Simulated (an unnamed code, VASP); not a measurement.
**HfTeS in two plane-wave programs**

One calculation is typed for both programs; each brings its own data sets. How far apart do they land? The structure shown is the start of the unnamed-code relaxation below; VASP solves that cell, so the two are compared at the walk's first step.

Calculated with the unnamed code; plane waves, with VASP 6.6.1 beside it; PBEsol.

## (1) Starting point

The cell holds 3 atoms: 1 Hf, 1 S and 1 Te. Its edges and angles: a = 3.734 Å, b = 3.706 Å, c = 30.000 Å, α = 90.0°, β = 90.0°, γ = 120.2°. Vacuum lies along c.

## (2) the unnamed code: relaxation, PBEsol

The unnamed code runs on its PAW soft_1 files.

The two programs are compared at the cell with which this relaxation starts, whose forces are those of its first step.

input.yaml

```yaml
crystal:
  lattice:
    - [3.7343976054, 0.0, 0.0]
    - [-1.8671988027, 3.2017423621, 0.0]
    - [0.0, 0.0, 30.0]
  atoms:
    - { symbol: Hf, position: [0.0, 0.0, 0.3389234402] }
    - { symbol: S, position: [0.3333333333, 0.6666666667, 0.3822679154] }
    - { symbol: Te, position: [0.6666666667, 0.3333333333, 0.275475311] }
  periodic: [true, true, false]
kpoints:
  mp_grid: { grid: [15, 15, 1] }
hamiltonian:
  xc: pbesol
  pseudopotentials: { kind: paw, paw: { folder: soft_1 }, xc_functional: pbe }
scf:
  occupations: { method: methfessel_paxton, width: 0.2 }
output:
  forces: true
  stress: true
  eigenvalues: true
relax:
  adjacent_minimum: "off"
  f_tol: 0.001
  max_steps: 60
```

Run with:

```console
dft run input.yaml --threads 8 --pin off --max-ram 16384MiB --backend cpu --events-out ev --progress --plain --runs-dir out
```

Numbers of over 12 decimals in the logs are rounded to 6 here.

What it wrote:

```text
Warning: output.stress: scf.convergence.dr2_threshold = 1e-9 eV (the default of a walk held to its f_tol) is looser than the 3e-10 eV advised for a printed stress (1e-10 eV for each atom of the cell: 3). What an SCF threshold leaves in a stress goes as its square root, and in the free energy as the threshold itself, and one threshold admits the most on a small cell: [figures from the program's tests cut] Every solve  [...]
Engine: dft, aarch64-unknown-linux-gnu
Pseudopotentials: kind: paw
Pseudopotential: Hf, paw, valence charge 26, recommended cutoff 420 eV (normal), soft_1/Hf.paw
Pseudopotential: S, paw, valence charge 6, recommended cutoff 420 eV (normal), soft_1/S.paw
Pseudopotential: Te, paw, valence charge 16, recommended cutoff 420 eV (normal), soft_1/Te.paw
Functional definition: PBEsol
  exchange = pbesol_x
  correlation = pbesol_c
Crystal: 3 atoms, lattice volume = 358.697 Å³
Basis set: ecut = 420 eV, 7049 PW (Γ), exchange–correlation on 50×50×432 points (8 copies of the dense FFT grid, shifted against one another)
Bands: 29, of which v1, the nominal top of the filled ones, is band 24 counted from 1 (23 counted from 0)
Symmetry: 2 space group operations
Space group: Cm (ITA 8), of the structure as read, at distance tolerance 7.1e-5 Å
k-points: 64 of 225 (time reversal used)
Non-local potential: Hf, projectors of the file, l = 0: 3, l = 1: 2, l = 2: 2, l = 3: 3
Non-local potential: S, projectors of the file, l = 0: 2, l = 1: 2, l = 2: 1
Non-local potential: Te, projectors of the file, l = 0: 2, l = 1: 2, l = 2: 2, l = 3: 1
PAW form: soft (Blöchl's): semilocal exchange-correlation on the pseudo side does not see the compensation charge
PAW frozen core: Hf, regenerated for the run's functional, and the local potential with it (the file was generated under x = pbe(κ = 0.804, μ = 0.219515), c = pbe(β = 0.066725))
PAW frozen core: S, regenerated for the run's functional, and the local potential with it (the file was generated under x = pbe(κ = 0.804, μ = 0.219515), c = pbe(β = 0.066725))
PAW frozen core: Te, regenerated for the run's functional, and the local potential with it (the file was generated under x = pbe(κ = 0.804, μ = 0.219515), c = pbe(β = 0.066725))
PAW one-centre angular grid: Hf, 590 points (default); XC on 64 Gauss nodes
PAW one-centre angular grid: S, 110 points (default); XC on 64 Gauss nodes
PAW one-centre angular grid: Te, 590 points (default); XC on 64 Gauss nodes
Initial density: superposition of atomic densities (neutral atoms: chi_scale 0, normalization atom)
Initial wavefunctions: pseudopotential atomic-orbital guess
Functional: x = pbesol(κ = 0.804, μ = 0.123457), c = pbesol(β = 0.046)
SCF iter   1: F=—  HF=-23389.316757 eV  |F-HF|=—  |Δ(HF+E_count)|=         —  Δρ=1.76e-2  dr2=1.71e0  ethr=3.10e-3  ⟨swp⟩=13.3  Hψ=12935  notcnv=0
preconditioner: auto → LDOS  [insulator: Δε(μ)=0.132 eV  Ē_g=11.385 eV  σ=0.200 eV  W_gap=0.51  n_scr=22 (ndim 8)  ℏωp=10.7 eV  f_vac=0.761  D(μ)=0.52/eV (n_scr^D=4)  ε∞_Penn≈1.9  β→1.0]
SCF iter   2: F=—  HF=-23389.373434 eV  |F-HF|=—  |Δ(HF+E_count)|=   5.67e-2  S|Δr|=    0.00e0  Δρ=1.56e-2  dr2=2.08e0  ethr=3.10e-3  ⟨swp⟩=4.5  Hψ=5514  notcnv=0  defer=9
SCF iter   3: F=—  HF=-23388.832051 eV  |F-HF|=—  |Δ(HF+E_count)|=   5.41e-1  S|Δr|=    0.00e0  Δρ=2.80e-3  dr2=2.21e-1  ethr=3.10e-3  ⟨swp⟩=4.2  Hψ=5170  notcnv=0  defer=6
SCF iter   4: F=—  HF=-23388.803437 eV  |F-HF|=—  |Δ(HF+E_count)|=   2.86e-2  S|Δr|=    0.00e0  Δρ=1.38e-3  dr2=1.24e-2  ethr=4.60e-4  ⟨swp⟩=2.9  Hψ=3658  notcnv=0  defer=6
SCF iter   5: F=—  HF=-23388.803085 eV  |F-HF|=—  |Δ(HF+E_count)|=   3.52e-4  S|Δr|=    0.00e0  Δρ=5.06e-4  dr2=7.15e-4  ethr=2.57e-5  ⟨swp⟩=3.3  Hψ=4255  notcnv=0  defer=6
SCF iter   6: F=—  HF=-23388.802611 eV  |F-HF|=—  |Δ(HF+E_count)|=   4.73e-4  S|Δr|=    0.00e0  Δρ=1.57e-4  dr2=1.03e-4  ethr=1.49e-6  ⟨swp⟩=3.1  Hψ=4062  notcnv=0  defer=6
[...]
Initial density: handed on by an earlier stage of this run
Initial wavefunctions: those handed on with the density
iter 1 solved again at ethr=7.63e-6 eV; its pass at ethr=3.10e-3 eV (dr2=3.66e-3 eV) is discarded
SCF iter   1: F=—  HF=-23388.802830 eV  |F-HF|=—  |Δ(HF+E_count)|=         —  Δρ=5.95e-4  dr2=3.49e-3  ethr=7.63e-6  ⟨swp⟩=3.0  Hψ=6374  notcnv=0  defer=6
preconditioner: auto → LDOS  [metal: Δε(μ)=0.014 eV  Ē_g=11.566 eV  σ=0.200 eV  W_gap=0.06  n_scr=22 (ndim 8)  ℏωp=10.7 eV  f_vac=0.768  D(μ)=0.72/eV (n_scr^D=4)  β→1.0]
SCF iter   2: F=—  HF=-23388.803046 eV  |F-HF|=—  |Δ(HF+E_count)|=   2.16e-4  S|Δr|=    0.00e0  Δρ=5.29e-4  dr2=6.80e-3  ethr=7.27e-6  ⟨swp⟩=3.1  Hψ=3601  notcnv=0  defer=6
SCF iter   3: F=—  HF=-23388.802145 eV  |F-HF|=—  |Δ(HF+E_count)|=   9.01e-4  S|Δr|=    0.00e0  Δρ=1.21e-4  dr2=4.47e-4  ethr=7.27e-6  ⟨swp⟩=2.3  Hψ=2339  notcnv=0  defer=6
SCF iter   4: F=—  HF=-23388.802198 eV  |F-HF|=—  |Δ(HF+E_count)|=   5.29e-5  S|Δr|=    0.00e0  Δρ=3.96e-5  dr2=4.76e-6  ethr=9.30e-7  ⟨swp⟩=3.0  Hψ=2745  notcnv=0  defer=6
SCF iter   5: F=—  HF=-23388.802204 eV  |F-HF|=—  |Δ(HF+E_count)|=   5.67e-6  S|Δr|=    0.00e0  Δρ=1.49e-5  dr2=1.22e-6  ethr=1.35e-9  ⟨swp⟩=15.3  Hψ=13440  notcnv=0
iter 6 did not close the SCF: its close was put off until two iterations running show no level that it waits for move by more than its bar (scf_convergence_deferred on its scf_iter line)
SCF iter   6: F=-23388.802204 eV  HF=-23388.802204 eV  |F-HF|=1.52e-7  |Δ(HF+E_count)|=   3.72e-7  S|Δr|=    0.00e0  Δρ=5.70e-6  dr2=9.15e-8  ethr=1.35e-9  ⟨swp⟩=7.6  Hψ=9317  notcnv=0
SCF iter   7: F=-23388.802205 eV  HF=-23388.802204 eV  |F-HF|=5.05e-8  |Δ(HF+E_count)|=   1.91e-7  S|Δr|=    0.00e0  Δρ=2.02e-6  dr2=1.90e-8  ethr=1.91e-10  ⟨swp⟩=3.5  Hψ=7816  notcnv=0
SCF 2 converged in 7 iterations: F = -23388.802205 eV  dr2 = 1.90e-8
relax step   2: F+E_penalty+E_count = -23388.80220453 eV  Δ(F+E_penalty+E_count) = +5.233e-4 eV  max|allowed force component| = 1.662e-1 eV/Å  Δτ_max = 0.0243 Å  (7 SCF iters, dr2 threshold 6.47e-7 eV, rejected (line search))
[...]
relax step   3: F+E_penalty+E_count = -23388.80390253 eV  Δ(F+E_penalty+E_count) = -1.175e-3 eV  max|allowed force component| = 1.383e-2 eV/Å  Δτ_max = 0.0109 Å  (6 SCF iters, dr2 threshold 1.00e-7 eV, accepted)
[...]
relax step   4: F+E_penalty+E_count = -23388.80392361 eV  Δ(F+E_penalty+E_count) = -2.107e-5 eV  max|allowed force component| = 2.614e-3 eV/Å  Δτ_max = 0.0014 Å  (5 SCF iters, dr2 threshold 1.19e-8 eV, accepted)
[...]
relax step   5: F+E_penalty+E_count = -23388.80392460 eV  Δ(F+E_penalty+E_count) = -9.931e-7 eV  max|allowed force component| = 1.217e-4 eV/Å  Δτ_max = 0.0004 Å  (5 SCF iters, accepted)
SCF converged after 5 iterations
Stability not checked: this state was not tested for a lower state beside it, because cold or Methfessel-Paxton smearing, or corrected tetrahedra, fill the levels in a way that the test cannot read (fill_not_monotonic; see scf.lower_state_search)
Free energy (F): -23388.803925 eV
Harris-Foulkes:  -23388.803925 eV  (|F-HF|=3.34e-9)
Internal energy: -23388.805001 eV  (E = F + TS)
E sigma→0 (E₀):  -23388.804194 eV
Entropy (-TS):   0.001076 eV (0.359 meV/atom)
Fermi energy:    -4.714698 eV
--- Per-component energies (eV) ---
  E_band       = -1172.902082
  E_kinetic    = 685.591738
  E_local      = -115570.359112  (includes V_loc(G=0)·N_el)
  E_nonlocal   = 170.631856
  E_hartree    = 57224.552466
  E_xc         = -473.620514
  E_vxc        = -438.446367  (∫ρ·V_xc dr)
  E_paw        = -12763.227899  (= ΣΔE_a)
  E_vpaw       = -469.424586  (= ΣTr[D̂ρ^β])
  E_aug_tail   = 0.000179  (compensation charges beyond the density's cutoff)
  E_ewald      = 47335.938467
  E_core_change = 1.687817  (= ΣΔE_core)
  E_smearing   = 0.001076  (= −TS)
  E_closure    = -0.000000  (closes the sum)
  Σ components = -23388.803925   (vs F -23388.803925, Δ=0.00e0)
--- Forces (eV/Å), atoms counted from 1 ---
  atom   1  Hf    -0.00000000    -0.00003500    -0.00005371
  atom   2  S     -0.00000000    -0.00008395     0.00001319
  atom   3  Te    -0.00000000     0.00012303     0.00004129
  max |Σ_I F_I| component: 4.08e-6 eV/Å
--- 2D stress c σ (N/m, compression-positive) ---
        0.111052       0.000000       0.000000
        0.000000       0.575383       0.000000
        0.000000       0.000000       0.000000
  P = ½ c Tr σ = 0.3432 N/m
--- Band table (eV; the first three rows and the last of 64) ---
  k-point 0: bands = [... 20 lower, -8.3613, -6.9414, -4.3941, -4.3191, -3.9275, -3.8455, -3.2749, -1.2864, ... 1 higher]
  k-point 1: bands = [... 20 lower, -8.4079, -6.8243, -4.9131, -4.7049, -3.7587, -3.6010, -3.0868, -1.1413, ... 1 higher]
  k-point 2: bands = [... 20 lower, -8.3690, -6.6501, -5.8358, -5.1128, -3.8799, -3.1584, -2.8427, -1.1734, ... 1 higher]
  k-point 63: bands = [... 20 lower, -8.5747, -8.1008, -7.1656, -6.7798, -3.8115, -2.8547, -1.9975, -0.9558, ... 1 higher]
--- Relaxed structure (5 steps of the walk, 4 accepted, 0 SCFs on fresh bases) ---
  F+E_penalty+E_count = -23388.80392460 eV   max|allowed force component| = 1.217e-4 eV/Å
  cell:  # Å, volume = 358.6974 Å³
    - [3.7343976054, 0.0, 0.0]
    - [-1.8671988027, 3.2017423621, 0.0]
    - [0.0, 0.0, 30.0]
  atoms:
    - { symbol: Hf, position: [-0.000231625, -0.000463251, 0.338907] }
    - { symbol: S, position: [0.334367, 0.668735, 0.382594] }
    - { symbol: Te, position: [0.665864, 0.331728, 0.275166] }
```

Wall time 52 s (8 threads of Arm Neoverse V1, shared host); peak memory 1.2 GiB.

## (3) VASP: single point, PBEsol, start cell, pair 1

The same cell, functional, mesh and smearing now go to VASP, with its own data sets.

Lines of VASP's logs that name or quote its potential files are left out.

INCAR

```
SYSTEM = HfTeS
PREC = Accurate
ENCUT = 400
EDIFF = 1E-06
NELM = 120
ISMEAR = 1
SIGMA = 0.2
LREAL = .FALSE.
ALGO = Normal
GGA = PS
NBANDS = 17
LASPH = .TRUE.
LORBIT = 11
LWAVE = .FALSE.
LCHARG = .FALSE.
ISIF = 2
LDIPOL = .TRUE.
IDIPOL = 3
DIPOL = 0.5 0.5 0.332
LVHAR = .TRUE.
GGA_COMPAT = .FALSE.
NELMDL = -8
KPAR = 2
```

POSCAR

```
HfTeS
1.0
    3.7343976054      0.0000000000      0.0000000000
   -1.8671988027      3.2017423621      0.0000000000
    0.0000000000      0.0000000000     30.0000000000
Hf S Te
1 1 1
Direct
    0.0000000000      0.0000000000      0.3389234333
    0.3333333477      0.6666666954      0.3822679000
    0.6666665958      0.3333331915      0.2754753000
```

KPOINTS

```
Automatic mesh
0
Gamma
15 15 1
0 0 0
```

Potentials, in the order of the species: Hf_pv, S and Te (PBE family, release 64).

Run with:

```console
mpirun -np 2 vasp_std
```

What it wrote:

```text
[banner, memory and clock lines left out]
running    2 mpi-ranks, on    1 nodes
 distrk:  each k-point on    1 cores,    2 groups
 distr:  one band on    1 cores,    1 groups

 POSCAR found type information on POSCAR HfS Te
 POSCAR found :  3 types and       3 ions
|                                                                             |
|               ----> ADVICE to this user running VASP <----                  |
|                                                                             |
|     You enforced a specific xc type in the INCAR file but a different       |
|     [... a line on the potential file left out ...]
|     I HOPE YOU KNOW WHAT YOU ARE DOING!                                     |
|                                                                             |

 LDA part: xc-table for (Slater+PW92), standard interpolation
 POSCAR, INCAR and KPOINTS ok, starting setup
 FFT: planning ... GRIDC
 FFT: planning ... GRID_SOFT
 FFT: planning ... GRID
 WAVECAR not read
 entering main loop
       N       E                     dE             d eps       ncg     rms          rms(c)
DAV:   1     0.962190321082E+02    0.96219E+02   -0.80661E+03  2704   0.735E+02
DAV:   2    -0.113734586435E+02   -0.10759E+03   -0.10493E+03  2815   0.153E+02
DAV:   3    -0.229158491946E+02   -0.11542E+02   -0.11476E+02  3162   0.506E+01
DAV:   4    -0.231561003807E+02   -0.24025E+00   -0.23991E+00  3519   0.864E+00
DAV:   5    -0.231589428817E+02   -0.28425E-02   -0.28416E-02  3288   0.818E-01
DAV:   6    -0.231590028982E+02   -0.60017E-04   -0.60012E-04  3544   0.103E-01
DAV:   7    -0.231590036371E+02   -0.73885E-06   -0.73871E-06  3264   0.102E-02
DAV:   8    -0.231590036480E+02   -0.10934E-07   -0.10928E-07  2624   0.136E-03    0.490E+01
DAV:   9    -0.220648535854E+02    0.10942E+01   -0.34619E+00  2541   0.844E+00    0.341E+01
DAV:  10    -0.220543983462E+02    0.10455E-01   -0.23786E+00  2886   0.750E+00    0.835E+00
DAV:  11    -0.219392470898E+02    0.11515E+00   -0.91631E-01  2830   0.454E+00    0.182E+00
DAV:  12    -0.219330065570E+02    0.62405E-02   -0.84874E-02  2705   0.141E+00    0.978E-01
DAV:  13    -0.219326677187E+02    0.33884E-03   -0.66128E-03  2990   0.458E-01    0.245E-01
DAV:  14    -0.219325116713E+02    0.15605E-03   -0.46614E-04  2988   0.110E-01    0.149E-01
[...]
DAV:  21    -0.219331888437E+02   -0.56830E-04   -0.26396E-06  2601   0.563E-03    0.321E-03
DAV:  22    -0.219331986954E+02   -0.98517E-05   -0.44715E-07  2583   0.213E-03    0.295E-03
DAV:  23    -0.219332135740E+02   -0.14879E-04   -0.40510E-07  2358   0.213E-03    0.108E-03
DAV:  24    -0.219332226386E+02   -0.90646E-05   -0.21976E-07  2276   0.142E-03    0.646E-04
DAV:  25    -0.219332272950E+02   -0.46564E-05   -0.94681E-08  2286   0.818E-04    0.689E-04
DAV:  26    -0.219332307578E+02   -0.34629E-05   -0.88416E-08  2231   0.689E-04    0.371E-04
DAV:  27    -0.219332319438E+02   -0.11859E-05   -0.13911E-08  2373   0.330E-04    0.216E-04
DAV:  28    -0.219332323892E+02   -0.44543E-06   -0.17458E-09  1950   0.163E-04
   1 F= -.21933232E+02 E0= -.21933496E+02  d E =0.791097E-03
```

From OUTCAR (step 3):

```text
ion  position               nearest neighbor table
   1  0.000  0.000  0.339-   2 2.50   2 2.51   2 2.51   3 2.86   3 2.87   3 2.87
   2  0.333  0.667  0.382-   1 2.50   1 2.51   1 2.51
   3  0.667  0.333  0.275-   1 2.86   1 2.87   1 2.87

  LATTYP: Found a base centered orthorhombic cell.
 ALAT       =     3.7343976054
 B/A-ratio  =     1.7147302995
 C/A-ratio  =     8.0334241744

 Subroutine GETGRP returns: Found  2 space group operations
 (whereof  2 operations were pure point group operations)

The static configuration has the point symmetry C_1h.

 Found     64 irreducible k-points:

   k-points           NKPTS =     64   k-points in BZ     NKDIM =     64   number of bands    NBANDS=     17

   dimension x,y,z NGX =    24 NGY =   24 NGZ =  196
   dimension x,y,z NGXF=    48 NGYF=   48 NGZF=  392

   ENCUT  =  400.0 eV  29.40 Ry    5.42 a.u.   6.09  6.04 48.92*2*pi/ulx,y,z

   NELECT =      22.0000    total number of electrons

 k-points in reciprocal lattice and weights: Automatic mesh
   0.00000000  0.00000000  0.00000000       0.004
   0.06666667  0.00000000  0.00000000       0.018
   0.13333333  0.00000000  0.00000000       0.018
   0.20000000  0.00000000  0.00000000       0.018
   0.26666667  0.00000000  0.00000000       0.018
   0.33333333  0.00000000  0.00000000       0.018
   0.40000000  0.00000000  0.00000000       0.018
   0.46666667  0.00000000  0.00000000       0.018
   0.00000000  0.06666667  0.00000000       0.009
[...]
0.00000000  0.46666667  0.00000000       0.009
   0.06666667  0.46666667  0.00000000       0.009

 dipolmoment           0.000000      0.000000      0.006065 electrons x Angstroem

 average (electrostatic) potential at core
       1 -45.5802       2 -94.5023       3 -96.4096

 E-fermi :  -2.5667

 k-point     1 :       0.0000    0.0000    0.0000
  band No.  band energies     occupation
    ...
      5     -14.3369      2.00000
      6      -7.8371      2.00000
      7      -6.3179      2.00000
      8      -6.2667      2.00000
      9      -4.7931      2.00000
     10      -2.2634     -0.05382
     11      -2.1903     -0.02298
     12      -1.7854     -0.00000
     13      -1.7172     -0.00000
     14      -1.1117     -0.00000
    ...

 k-point     2 :       0.0667    0.0000    0.0000
  band No.  band energies     occupation
    ...
      7      -6.4441      2.00000
      8      -6.2613      2.00000
      9      -4.6811      2.00000
     10      -2.8441      2.06444
     11      -2.5117      0.55359
     12      -1.6639     -0.00000
     13      -1.4119     -0.00000
     14      -0.9206     -0.00000
     15       1.0033     -0.00000
     16       1.5559      0.00000
    ...

 k-point     3 :       0.1333    0.0000    0.0000
  band No.  band energies     occupation
    ...
      7      -6.7267      2.00000
      8      -6.2219      2.00000
      9      -4.5156      2.00000
     10      -3.7565      2.00000
     11      -2.9122      2.03470
     12      -1.7743     -0.00000
     13      -0.9717     -0.00000
     14      -0.6620     -0.00000
     15       0.9636     -0.00000
     16       1.6140      0.00000
    ...

  Total        0.1010723      0.5543729      0.2258092      0.0000000      0.1171523      0.0000000
  in kB        0.4514552      2.4761923      1.0086118      0.0000000      0.5232789      0.0000000
  external PRESSURE =       1.3120864 kB  Pullay stress =       0.0000000 kB

  energy-cutoff  :      400.00
  volume of cell :      358.70
      direct lattice vectors                 reciprocal lattice vectors
     3.734397605  0.000000000  0.000000000     0.267780806  0.156164970  0.000000000
    -1.867198803  3.201742362  0.000000000     0.000000000  0.312329940  0.000000000
     0.000000000  0.000000000 30.000000000     0.000000000  0.000000000  0.033333333

 POSITION                                       TOTAL-FORCE (eV/Angst)
 -----------------------------------------------------------------------------------
      0.00000      0.00000     10.16770         0.000000     -0.029260      0.017202
      0.00000      2.13450     11.46804         0.000000      0.053978      0.067125
      1.86720      1.06725      8.26426         0.000000     -0.024718     -0.084326
 -----------------------------------------------------------------------------------
    total drift:                               -0.000000     -0.000035      0.000488

  FREE ENERGIE OF THE ION-ELECTRON SYSTEM (eV)
  ---------------------------------------------------
  free  energy   TOTEN  =       -21.9332323892 eV

  energy  without entropy=      -21.9340234866  energy(sigma->0) =      -21.93349609

 vacuum level on the upper side and lower side of the slab         2.185         2.093

 total charge
# of ion       s       p       d       tot
------------------------------------------
    1        0.311   6.479   1.534   8.324
    2        1.333   2.418   0.000   3.751
    3        1.382   2.038   0.038   3.457
--------------------------------------------------
tot          3.026  10.934   1.571  15.532

[... 3 further parts left out ...]
```

Harder data sets than Hf_pv exist (the GW ones), and pressures, volumes and forces can shift noticeably with them. The PAW data sets were made with PBE, which is usual practice but a small mismatch for other functionals.

## (4) Comparison

Known differences besides the potentials themselves: the unnamed code cuts the interaction across the vacuum, VASP repeats the sheet with a dipole correction (LDIPOL); the data sets hold 48 valence electrons in the unnamed code (on its PAW soft_1 files) and 22 in VASP; the cutoff is 420 eV in the unnamed code and 400 eV in VASP; the unnamed code makes its cores anew for this functional, VASP keeps those of its PBE data sets. Total energies have different zeros and are not compared.

Forces (eV/Å; atoms numbered as in POSCAR):

| atom | unnamed code x, y, z | VASP x, y, z |
| --- | --- | --- |
| Hf1 | 0.000, -0.030, -0.007 | 0.000, -0.029, 0.017 |
| S2 | 0.000, 0.054, 0.102 | 0.000, 0.054, 0.067 |
| Te3 | 0.000, -0.025, -0.094 | 0.000, -0.025, -0.084 |

The forces differ by 15 meV/Å r.m.s., which is 34.2 % of the r.m.s. force of 0.043 eV/Å (both taken over all components). Where the cell holds vacuum, a pressure given here is an average over it and none of the material.

## (5) What the set-up changes

Further runs change the set-up of one program: the unnamed code's method, potentials or start, or VASP's data sets, cutoff or form of LDA. The table gives that difference for each run.

| run | r.m.s. force difference (meV/Å) |
| --- | --- |
| as above | 15 |
| VASP with the data sets Hf_sv, S and Te_sv_GW and a cutoff of 520 eV | 14 |

(Continued in part 2 of 2.)

[Lines on the potential files, build, host, timing and source positions are cut from VASP's logs without a mark.]

[Logs are printed without paths, hosts, clocks, repeated set-up lines and the standing remarks that a program may print on its own settings, such as how far it seeks lower states.]

[Hosts, paths, dates, database ids (printed as entryN), source tags and the programs' standing remarks are cut or masked in the printed files.]

[VASP runs that did not converge can be left out without a line of their own.]
